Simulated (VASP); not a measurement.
VASP ran on this input.

### KPOINTS
```
Automatic mesh
0
Gamma
9 9 5
0 0 0
```

POSCAR:
```
Lu
1
    1.7500000000    -3.0310890000     0.0000000000
    1.7500000000     3.0310890000     0.0000000000
    0.0000000000     0.0000000000     5.5500000000
Lu
3
Direct
  0.3333330000   0.6666670000   0.2500000000
  0.6666670000   0.3333330000   0.7500000000
  0.7166670000   0.3833330000   0.8000000000
```

### INCAR
```
SYSTEM = Lu
PREC = Accurate
ENCUT = 400
EDIFF = 1E-6
NELM = 40
ALGO = Normal
LREAL = .FALSE.
LASPH = .TRUE.
ISMEAR = 1
SIGMA = 0.1
GGA = PE
LMAXMIX = 6
LWAVE = .FALSE.
LCHARG = .FALSE.
ISIF = 2
```

POTCAR, in this order: Lu_3 (PBE.64 set). Program: vasp_std.

The run wrote:

**standard output**
```
 POSCAR found type information on POSCAR Lu
 POSCAR found :  1 types and       3 ions
 Reading from existing POTCAR
 Reading from existing POTCAR
 LDA part: xc-table for (Slater+PW92), standard interpolation

 -----------------------------------------------------------------------------
|                                                                             |
|           W    W    AA    RRRRR   N    N  II  N    N   GGGG   !!!           |
|           W    W   A  A   R    R  NN   N  II  NN   N  G    G  !!!           |
|           W    W  A    A  R    R  N N  N  II  N N  N  G       !!!           |
|           W WW W  AAAAAA  RRRRR   N  N N  II  N  N N  G  GGG   !            |
|           WW  WW  A    A  R   R   N   NN  II  N   NN  G    G                |
|           W    W  A    A  R    R  N    N  II  N    N   GGGG   !!!           |
|                                                                             |
|     The distance between some ions is very small. Please check the          |
|     nearest-neighbor list in the OUTCAR file.                               |
|     I HOPE YOU KNOW WHAT YOU ARE DOING!                                     |
|                                                                             |
 -----------------------------------------------------------------------------

 POSCAR, INCAR and KPOINTS ok, starting setup
 WAVECAR not read
 entering main loop
       N       E                     dE             d eps       ncg     rms          rms(c)
DAV:   1     0.244042553056E+04    0.24404E+04   -0.12223E+04 13204   0.204E+03
DAV:   2     0.230278859372E+04   -0.13764E+03   -0.13414E+03 12986   0.967E+02
DAV:   3     0.229526237041E+04   -0.75262E+01   -0.73233E+01 12187   0.133E+02
DAV:   4     0.229429963799E+04   -0.96273E+00   -0.92345E+00 12764   0.431E+01
DAV:   5     0.229424478856E+04   -0.54849E-01   -0.54217E-01 12567   0.634E+00    0.240E+02
DAV:   6     0.230228969844E+04    0.80449E+01   -0.31260E+01 12170   0.870E+01    0.676E+01
DAV:   7     0.230213093872E+04   -0.15876E+00   -0.76383E+00 13797   0.257E+01    0.115E+01
DAV:   8     0.230202960827E+04   -0.10133E+00   -0.49308E-01 13451   0.168E+01    0.518E+00
DAV:   9     0.230199455848E+04   -0.35050E-01   -0.58635E-02 12906   0.771E+00    0.173E+00
DAV:  10     0.230199443187E+04   -0.12661E-03   -0.15413E-02 13464   0.216E+00    0.124E+00
DAV:  11     0.230199462896E+04    0.19709E-03   -0.24214E-03 13196   0.736E-01    0.163E-01
DAV:  12     0.230199463282E+04    0.38557E-05   -0.12471E-04 12434   0.138E-01    0.575E-02
DAV:  13     0.230199463380E+04    0.97734E-06   -0.79992E-06  8425   0.640E-02
   1 F= 0.23019946E+04 E0= 0.23019948E+04  d E =-.581665E-03
```

File OUTCAR:
```
------------------------ aborting loop because EDIFF is reached ----------------------------------------
  FORCE on cell =-STRESS in cart. coord.  units (eV):
  Direction    XX          YY          ZZ          XY          YZ          ZX
  --------------------------------------------------------------------------------------
  Total      994.1736856     -1.9628086   2504.6805067     -0.2350273     -0.0186871   1579.1254444
  in kB    27052.8565870    -53.4107673  68155.8600107     -6.3954216     -0.5085023  42970.2121441
  external PRESSURE =   31718.4352768 kB  Pullay stress =       0.0000000 kB
  volume of cell :       58.88
      direct lattice vectors                 reciprocal lattice vectors
     1.750000000 -3.031089000  0.000000000     0.285714286 -0.164957215  0.000000000
     1.750000000  3.031089000  0.000000000     0.285714286  0.164957215  0.000000000
     0.000000000  0.000000000  5.550000000     0.000000000  0.000000000  0.180180180
 POSITION                                       TOTAL-FORCE (eV/Angst)
 -----------------------------------------------------------------------------------
      1.75000      1.01037      1.38750        -0.033726     -0.125575      0.741747
      1.75000     -1.01037      4.16250     -5689.845977     -0.147179  -9020.890072
      1.92500     -1.01037      4.44000      5689.879703      0.272754   9020.148325
 -----------------------------------------------------------------------------------
    total drift:                               -0.000357     -0.000314      0.000372
  FREE ENERGIE OF THE ION-ELECTRON SYSTEM (eV)
  ---------------------------------------------------
  free  energy   TOTEN  =      2301.9946337958 eV

  energy  without entropy=     2301.9952154609  energy(sigma->0) =     2301.99482768
```
(Selected blocks of OUTCAR.)

Task: Read the log: what went wrong, and how is it fixed?

Result: The cause: one atom is typed twice, on or next to the same site. The run ends without an error. To mend it, correct POSCAR.
POSCAR:
```
Lu
1
    1.7500000000    -3.0310890000     0.0000000000
    1.7500000000     3.0310890000     0.0000000000
    0.0000000000     0.0000000000     5.5500000000
Lu
2
Direct
  0.3333330000   0.6666670000   0.2500000000
  0.6666670000   0.3333330000   0.7500000000
```
The mended run (PBE GGA, plane waves, VASP's PBE PAW potentials (set 64)) converges, and its OSZICAR ends with
```
   1 F= -.89030335E+01 E0= -.89025576E+01  d E =-.142773E-02
```

The compound is Lu in the hcp structure. The cell was not relaxed at this level, atoms are displaced from their ideal sites.
